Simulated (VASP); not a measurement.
Output of a VASP run:

File OSZICAR:
```
       N       E                     dE             d eps       ncg     rms          rms(c)
DAV:   1     0.543817510982E+03    0.54382E+03   -0.31104E+04  5456   0.605E+02
DAV:   2     0.442619458617E+01   -0.53939E+03   -0.52326E+03  6554   0.181E+02
DAV:   3    -0.305840855155E+02   -0.35010E+02   -0.34826E+02  5904   0.483E+01
DAV:   4    -0.312616848346E+02   -0.67760E+00   -0.67673E+00  6052   0.731E+00
DAV:   5    -0.312764254117E+02   -0.14741E-01   -0.14738E-01  5990   0.104E+00    0.314E+01
DAV:   6    -0.258846091283E+02    0.53918E+01   -0.15947E+01  5478   0.201E+01    0.119E+01
DAV:   7    -0.257983973349E+02    0.86212E-01   -0.34278E+00  5830   0.638E+00    0.473E+00
DAV:   8    -0.258064740343E+02   -0.80767E-02   -0.11608E-01  5738   0.111E+00    0.207E+00
DAV:   9    -0.258101351489E+02   -0.36611E-02   -0.10855E-02  6002   0.248E-01    0.309E-01
DAV:  10    -0.258101871903E+02   -0.52041E-04   -0.77395E-04  5266   0.113E-01
   1 F= -.25810187E+02 E0= -.25810187E+02  d E =-.455757E-15
```

OUTCAR:
```
------------------------ aborting loop because EDIFF is reached ----------------------------------------
  FORCE on cell =-STRESS in cart. coord.  units (eV):
  Direction    XX          YY          ZZ          XY          YZ          ZX
  --------------------------------------------------------------------------------------
  Total     -167.5618222   -167.5618230   -168.0914519     -0.0000000      0.0000000     -0.0000000
  in kB     -484.7152659   -484.7152682   -486.2473548     -0.0000000      0.0000000     -0.0000000
  external PRESSURE =    -485.2259630 kB  Pullay stress =       0.0000000 kB
  volume of cell :      553.86
      direct lattice vectors                 reciprocal lattice vectors
     4.225010000  0.000000000  0.000000000     0.236685830  0.136650628  0.000000000
    -2.112505000  3.658966000  0.000000000     0.000000000  0.273301255  0.000000000
     0.000000000  0.000000000 35.827198000     0.000000000  0.000000000  0.027911756
  FREE ENERGIE OF THE ION-ELECTRON SYSTEM (eV)
  ---------------------------------------------------
  free  energy   TOTEN  =       -25.8101871903 eV

  energy  without entropy=      -25.8101871903  energy(sigma->0) =      -25.81018719
```
(Selected blocks of OUTCAR.)

File POSCAR:
```
CdI2
1
    4.2250100000     0.0000000000     0.0000000000
   -2.1125050000     3.6589660000     0.0000000000
    0.0000000000     0.0000000000    35.8271980000
Cd I
5 10
Direct
  0.6666670000   0.3333330000   0.8001500000
  0.3333330000   0.6666670000   0.1998500000
  0.0000000000   0.0000000000   0.4000600000
  0.0000000000   0.0000000000   0.5999400000
  0.0000000000   0.0000000000   0.0000000000
  0.6666670000   0.3333330000   0.9526800000
  0.3333330000   0.6666670000   0.0473200000
  0.6666670000   0.3333330000   0.1525600000
  0.3333330000   0.6666670000   0.8474400000
  0.3333330000   0.6666670000   0.4473100000
  0.6666670000   0.3333330000   0.5526900000
  0.6666670000   0.3333330000   0.3526800000
  0.3333330000   0.6666670000   0.6473200000
  0.0000000000   0.0000000000   0.7528000000
  0.0000000000   0.0000000000   0.2472000000
```

### Question
Reconstruct the remaining input files.

### Answer
One answer among several that fit: the input of the run itself, LDA (Ceperley-Alder, Perdew-Zunger), plane waves, VASP's LDA PAW potentials (set 64).

### INCAR
```
ALGO = Normal
EDIFF = 1E-04
ENCUT = 180
ISIF = 2
ISMEAR = 0
LASPH = .True.
LCHARG = .False.
LMAXMIX = 4
LREAL = Auto
LWAVE = .False.
NELM = 100
PREC = Accurate
SIGMA = 0.02
SYSTEM = CdI2
```

**KPOINTS**
```
Automatic mesh
0
Gamma
6 6 6
0 0 0
```

POTCAR, in this order: Cd I (LDA.64 set). Program: vasp_std.

At this cut-off the stress carries a Pulay error, which pulls relaxed volumes low.

The structure comes from a computed database's CdI2 entry; how it stands against other phases isn't given here. The cell was not relaxed at this level. The run is one of a series of settings (EDIFF = 1E-04, ENCUT = 180, GGA removed, KPOINTS 6×6×6 Γ-centred mesh, POTCAR Cd I (LDA.64 set) against the base run), some of them coarse on purpose.
